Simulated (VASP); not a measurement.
Here is a VASP 6.6.1 calculation.

INCAR

```
SYSTEM = Sr4CdS4
ALGO = Fast
EDIFF = 1E-6
ENCUT = 520
GGA = PE
ISIF = 2
ISMEAR = 1
LASPH = .TRUE.
LCHARG = .FALSE.
LREAL = .FALSE.
LWAVE = .FALSE.
NBANDS = 48
NELM = 100
PREC = Accurate
SIGMA = 0.15
```

Contents of KPOINTS:

```
k-points
0
G
  3 2 2
  0 0 0
```

POSCAR

```
Sr4CdS4
1.0
    4.4831720000      0.0113220000     -0.0000510000
    2.2200620000     -8.5180500000     -0.0249570000
    0.0000880000     -0.0223840000     -7.6384730000
Sr Cd S
4 1 4
Direct
    0.2825607952      0.3923240595      0.3479359497
    0.7049710993      0.5834186638      0.8829670101
    0.5485103700      0.0654718215      0.8200493797
    0.5956159337      0.9084980724      0.2985864108
    0.1000498995      0.8083348839      0.5742408573
    0.0955692768      0.8564344448      0.9650917260
    0.9782295701      0.1766717035      0.3346189631
    0.3094181756      0.3931830427     -0.0526529909
    0.6225180117      0.6300576955      0.4946924473
```

Potentials or basis: VASP PAW PBE potentials, release 64 (Sr_sv, Cd, S).

Command:

```console
$ cat potpaw_PBE.64/Sr_sv/POTCAR potpaw_PBE.64/Cd/POTCAR potpaw_PBE.64/S/POTCAR > POTCAR
$ mpirun -np 1 vasp_std > vasp.out
```

Problem. Predict the band gap on the k mesh.

Solution. 0.85 eV, indirect (least direct gap 1.15 eV).

Problem. Estimate the largest force.

Solution. 1.619 eV/Å.

Problem. What does it give for the pressure?

Solution. 0.1 GPa.

Stress tensor (GPa, compression positive):
```
-1.58 -1.41 -0.63
-1.41  1.53 -1.66
-0.63 -1.66  0.22
```

Caveat: the k mesh is coarse (spacing up to 0.48 Å⁻¹), so the values aren't converged.

Cost: the PBE single point behind this (9 atoms in its input) took 4.2 min of wall time on one MPI rank of Intel Xeon Platinum 8259CL (Skylake/Cascade Lake). The host was shared with other jobs.
